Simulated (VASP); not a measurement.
Computed with LDA (Ceperley-Alder, Perdew-Zunger), VASP's LDA PAW potentials (set 64) (plane waves; VASP).

Input for VASP

**INCAR**
```
SYSTEM = Zn3N2
PREC = Accurate
ENCUT = 400
EDIFF = 1E-6
NELM = 100
ALGO = Normal
LREAL = Auto
LASPH = .TRUE.
ISMEAR = -1
SIGMA = 0.1
LMAXMIX = 4
LWAVE = .FALSE.
LCHARG = .FALSE.
ISIF = 2
```

**POSCAR**
```
Zn3N2
1
   -4.7839200000     4.7839200000     4.7839200000
    4.7839200000    -4.7839200000     4.7839200000
    4.7839200000     4.7839200000    -4.7839200000
N Zn
16 24
Direct
  0.5000000000   0.5000000000   0.5000000000
  0.5000000000   0.0000000000   0.0000000000
  0.0000000000   0.0000000000   0.5000000000
  0.0000000000   0.5000000000   0.0000000000
  0.2500000000   0.7165000000   0.4665000000
  0.7500000000   0.7835000000   0.0335000000
  0.4665000000   0.2500000000   0.7165000000
  0.0335000000   0.7500000000   0.7835000000
  0.7165000000   0.4665000000   0.2500000000
  0.7835000000   0.0335000000   0.7500000000
  0.7500000000   0.2835000000   0.5335000000
  0.2500000000   0.2165000000   0.9665000000
  0.5335000000   0.7500000000   0.2835000000
  0.9665000000   0.2500000000   0.2165000000
  0.2835000000   0.5335000000   0.7500000000
  0.2165000000   0.9665000000   0.2500000000
  0.5361000000   0.7737000000   0.5434000000
  0.7303000000   0.9927000000   0.9566000000
  0.7697000000   0.7263000000   0.2624000000
  0.9639000000   0.5073000000   0.2376000000
  0.5434000000   0.5361000000   0.7737000000
  0.9566000000   0.7303000000   0.9927000000
  0.2624000000   0.7697000000   0.7263000000
  0.2376000000   0.9639000000   0.5073000000
  0.7737000000   0.5434000000   0.5361000000
  0.9927000000   0.9566000000   0.7303000000
  0.7263000000   0.2624000000   0.7697000000
  0.5073000000   0.2376000000   0.9639000000
  0.4639000000   0.2263000000   0.4566000000
  0.2697000000   0.0073000000   0.0434000000
  0.2303000000   0.2737000000   0.7376000000
  0.0361000000   0.4927000000   0.7624000000
  0.4566000000   0.4639000000   0.2263000000
  0.0434000000   0.2697000000   0.0073000000
  0.7376000000   0.2303000000   0.2737000000
  0.7624000000   0.0361000000   0.4927000000
  0.2263000000   0.4566000000   0.4639000000
  0.0073000000   0.0434000000   0.2697000000
  0.2737000000   0.7376000000   0.2303000000
  0.4927000000   0.7624000000   0.0361000000
```

File KPOINTS:
```
Automatic mesh
0
Gamma
1 1 1
0.5 0.5 0.5
```

POTCAR, in this order: N Zn (LDA.64 set). Program: vasp_std.

The resulting files:

File OUTCAR:
```
 ion  position               nearest neighbor table
   1  0.500  0.500  0.500-  17 2.07  21 2.07  25 2.07  29 2.07  33 2.07  37 2.07
   2  0.500  0.000  0.000-  18 2.07  28 2.07  30 2.07  40 2.07  35 2.07  23 2.07
   3  0.000  0.000  0.500-  19 2.07  24 2.07  31 2.07  36 2.07  26 2.07  38 2.07
   4  0.000  0.500  0.000-  20 2.07  32 2.07  27 2.07  22 2.07  34 2.07  39 2.07
   5  0.250  0.717  0.467-  23 2.01  24 2.01  17 2.07  20 2.07  37 2.09  39 2.09
   6  0.750  0.783  0.033-  21 2.01  22 2.01  18 2.07  19 2.07  38 2.09  40 2.09
   7  0.467  0.250  0.717-  27 2.01  28 2.01  21 2.07  24 2.07  29 2.09  31 2.09
   8  0.033  0.750  0.783-  25 2.01  26 2.01  22 2.07  23 2.07  30 2.09  32 2.09
   9  0.717  0.467  0.250-  19 2.01  20 2.01  25 2.07  28 2.07  33 2.09  35 2.09
  10  0.783  0.033  0.750-  18 2.01  17 2.01  26 2.07  27 2.07  34 2.09  36 2.09
  11  0.750  0.283  0.533-  35 2.01  36 2.01  29 2.07  32 2.07  25 2.09  27 2.09
  12  0.250  0.217  0.967-  33 2.01  34 2.01  30 2.07  31 2.07  26 2.09  28 2.09
  13  0.533  0.750  0.283-  39 2.01  40 2.01  33 2.07  36 2.07  17 2.09  19 2.09
  14  0.967  0.250  0.217-  37 2.01  38 2.01  34 2.07  35 2.07  18 2.09  20 2.09
  15  0.283  0.533  0.750-  31 2.01  32 2.01  37 2.07  40 2.07  21 2.09  23 2.09
  16  0.217  0.967  0.250-  30 2.01  29 2.01  38 2.07  39 2.07  22 2.09  24 2.09
  17  0.536  0.774  0.543-  10 2.01   5 2.07   1 2.07  13 2.09  36 2.61  39 2.61  37 2.67  33 2.67
                            18 2.80
  18  0.730  0.993  0.957-  10 2.01   6 2.07   2 2.07  14 2.09  34 2.61  38 2.61  35 2.67  40 2.67
                            17 2.80
  19  0.770  0.726  0.262-   9 2.01   6 2.07   3 2.07  13 2.09  40 2.61  33 2.61  38 2.67  36 2.67
                            20 2.80
  20  0.964  0.507  0.238-   9 2.01   5 2.07   4 2.07  14 2.09  35 2.61  37 2.61  34 2.67  39 2.67
                            19 2.80
  21  0.543  0.536  0.774-   6 2.01   7 2.07   1 2.07  15 2.09  40 2.61  31 2.61  37 2.67  29 2.67
                            22 2.80
  22  0.957  0.730  0.993-   6 2.01   8 2.07   4 2.07  16 2.09  30 2.61  38 2.61  32 2.67  39 2.67
                            21 2.80
  23  0.262  0.770  0.726-   5 2.01   8 2.07   2 2.07  15 2.09  32 2.61  37 2.61  30 2.67  40 2.67
                            24 2.80
  24  0.238  0.964  0.507-   5 2.01   7 2.07   3 2.07  16 2.09  29 2.61  39 2.61  38 2.67  31 2.67
                            23 2.80
  25  0.774  0.543  0.536-   8 2.01   9 2.07   1 2.07  11 2.09  32 2.61  35 2.61  33 2.67  29 2.67
                            26 2.80
  26  0.993  0.957  0.730-   8 2.01  10 2.07   3 2.07  12 2.09  30 2.61  34 2.61  31 2.67  36 2.67
                            25 2.80
  27  0.726  0.262  0.770-   7 2.01  10 2.07   4 2.07  11 2.09  29 2.61  36 2.61  34 2.67  32 2.67
                            28 2.80
  28  0.507  0.238  0.964-   7 2.01   9 2.07   2 2.07  12 2.09  31 2.61  33 2.61  30 2.67  35 2.67
...
```

File OSZICAR:
```
       N       E                     dE             d eps       ncg     rms          rms(c)
DAV:   1     0.399891143069E+04    0.39989E+04   -0.13285E+05   440   0.219E+03
DAV:   2     0.647352675564E+03   -0.33516E+04   -0.31992E+04   440   0.582E+02
DAV:   3    -0.123668039633E+03   -0.77102E+03   -0.72611E+03   452   0.228E+02
DAV:   4    -0.219944672249E+03   -0.96277E+02   -0.94037E+02   496   0.815E+01
DAV:   5    -0.223181571153E+03   -0.32369E+01   -0.32161E+01   488   0.144E+01    0.485E+01
DAV:   6    -0.186819077311E+03    0.36362E+02   -0.10431E+02   688   0.741E+01    0.323E+01
DAV:   7    -0.190440728646E+03   -0.36217E+01   -0.48938E+01   496   0.194E+01    0.188E+01
DAV:   8    -0.190232139395E+03    0.20859E+00   -0.12278E+01   624   0.970E+00    0.687E+00
DAV:   9    -0.189351796008E+03    0.88034E+00   -0.26796E+00   600   0.791E+00    0.193E+00
DAV:  10    -0.189378213051E+03   -0.26417E-01   -0.77329E-01   496   0.183E+00    0.650E-01
DAV:  11    -0.189386595953E+03   -0.83829E-02   -0.24907E-02   496   0.514E-01    0.670E-01
DAV:  12    -0.189379479039E+03    0.71169E-02   -0.10462E-02   720   0.345E-01    0.178E-01
DAV:  13    -0.189379137582E+03    0.34146E-03   -0.40691E-03   496   0.150E-01    0.686E-02
DAV:  14    -0.189379086638E+03    0.50944E-04   -0.18359E-04   528   0.338E-02    0.433E-02
DAV:  15    -0.189379093209E+03   -0.65713E-05   -0.22726E-05   472   0.167E-02    0.476E-02
DAV:  16    -0.189379148052E+03   -0.54843E-04   -0.88456E-05   608   0.728E-02    0.857E-02
DAV:  17    -0.189379087548E+03    0.60504E-04   -0.15156E-04   544   0.345E-02    0.813E-02
DAV:  18    -0.189379095675E+03   -0.81278E-05   -0.14126E-04   584   0.344E-02    0.621E-02
DAV:  19    -0.189379086013E+03    0.96622E-05   -0.14826E-05   528   0.160E-02    0.424E-02
DAV:  20    -0.189379079303E+03    0.67104E-05   -0.30883E-06   344   0.811E-03    0.328E-02
DAV:  21    -0.189379073370E+03    0.59327E-05   -0.87125E-06   480   0.914E-03    0.205E-02
DAV:  22    -0.189379071566E+03    0.18045E-05   -0.19060E-06   256   0.735E-03    0.114E-02
DAV:  23    -0.189379071110E+03    0.45571E-06   -0.12927E-06   280   0.281E-03
   1 F= -.18937907E+03 E0= -.18937907E+03  d E =-.369665E-05
```

**OUTCAR**
```
------------------------ aborting loop because EDIFF is reached ----------------------------------------
  FORCE on cell =-STRESS in cart. coord.  units (eV):
  Direction    XX          YY          ZZ          XY          YZ          ZX
  --------------------------------------------------------------------------------------
  Total       -3.8799118     -3.8799118     -3.8799118      0.0000000      0.0000000      0.0000000
  in kB      -14.1945202    -14.1945202    -14.1945202      0.0000000      0.0000000      0.0000000
  external PRESSURE =     -14.1945202 kB  Pullay stress =       0.0000000 kB
  volume of cell :      437.94
      direct lattice vectors                 reciprocal lattice vectors
    -4.783920000  4.783920000  4.783920000     0.000000000  0.104516798  0.104516798
     4.783920000 -4.783920000  4.783920000     0.104516798  0.000000000  0.104516798
     4.783920000  4.783920000 -4.783920000     0.104516798  0.104516798  0.000000000
  FREE ENERGIE OF THE ION-ELECTRON SYSTEM (eV)
  ---------------------------------------------------
  free  energy   TOTEN  =      -189.3790711100 eV

  energy  without entropy=     -189.3790674133  energy(sigma->0) =     -189.37906926
```
(Selected blocks of OUTCAR.)

At this cut-off the stress carries a Pulay error, which pulls relaxed volumes low.

The structure was generated: Zn3N2 was put into an ordered model structure, a phase also known from measurement. The cell was not relaxed at this level. The k-mesh is coarse (spacing up to 0.93 per Å, 2π included), so the numbers may not be converged in it. The run is one of a series of settings (KPOINTS 1×1×1 Γ-centred mesh shifted by (0.5, 0.5, 0.5) against the base run), some of them coarse on purpose.
